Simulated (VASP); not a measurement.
Calculation: LDA (Ceperley-Alder, Perdew-Zunger), VASP's LDA PAW potentials (set 64) (plane waves; VASP 6.6.1).

VASP input:

### KPOINTS
```
Regular mesh
0
G
14 14 14
0 0 0
```

**INCAR**
```
SYSTEM = HfN
PREC = Accurate
ENCUT = 620
EDIFF = 1E-6
NELM = 100
ALGO = Normal
LREAL = .FALSE.
LASPH = .TRUE.
ISMEAR = 1
SIGMA = 0.1
LMAXMIX = 6
LWAVE = .FALSE.
LCHARG = .FALSE.
IBRION = 2
ISIF = 3
NSW = 40
EDIFFG = -0.02
PSTRESS = 50
```

### POSCAR
```
HfN
1.0
  0.0000000000   2.2194355992   2.2194355992
  2.2194355992   0.0000000000   2.2194355992
  2.2194355992   2.2194355992   0.0000000000
Hf N
1 1
direct
  0.0000000000   0.0000000000   0.0000000000
  0.5000000000   0.5000000000   0.5000000000
```

POTCAR, in this order: Hf_pv N (LDA.64 set). Program: vasp_std.

Unless said otherwise, spin-orbit coupling is left out, though it shifts the bands of the heavy elements here.

What does the run give for the energy per atom (σ→0) and band gap (on the k-mesh)?

energy per atom (σ→0): -11.931 eV/atom
band gap (on the k-mesh): none (metal, semimetal or under 0.01 eV)

OSZICAR:
```
...
DAV:   6    -0.239786436364E+02    0.28756E+01   -0.15606E+01  2576   0.284E+01    0.466E+01
DAV:   7    -0.238897083056E+02    0.88935E-01   -0.65110E-01  2612   0.710E+00    0.277E+01
DAV:   8    -0.238675773796E+02    0.22131E-01   -0.89279E-02  2651   0.293E+00    0.475E+00
DAV:   9    -0.238617249094E+02    0.58525E-02   -0.35686E-02  2633   0.135E+00    0.161E+00
DAV:  10    -0.238612856342E+02    0.43928E-03   -0.25818E-03  2663   0.435E-01    0.459E-02
DAV:  11    -0.238612898569E+02   -0.42227E-05   -0.60726E-05  2699   0.877E-02    0.393E-02
DAV:  12    -0.238612889034E+02    0.95350E-06   -0.76989E-06  2628   0.264E-02
   1 F= -.23178923E+02 E0= -.23178732E+02  d E =-.231789E+02
```

The compound is HfN in the rock salt structure. It was relaxed first under an external pressure of 5 GPa. F and E0 in the last line of OSZICAR include the pressure-volume term, which the energy per atom leaves out. The electron count is odd and the run is not spin-polarised, which forces a metal.
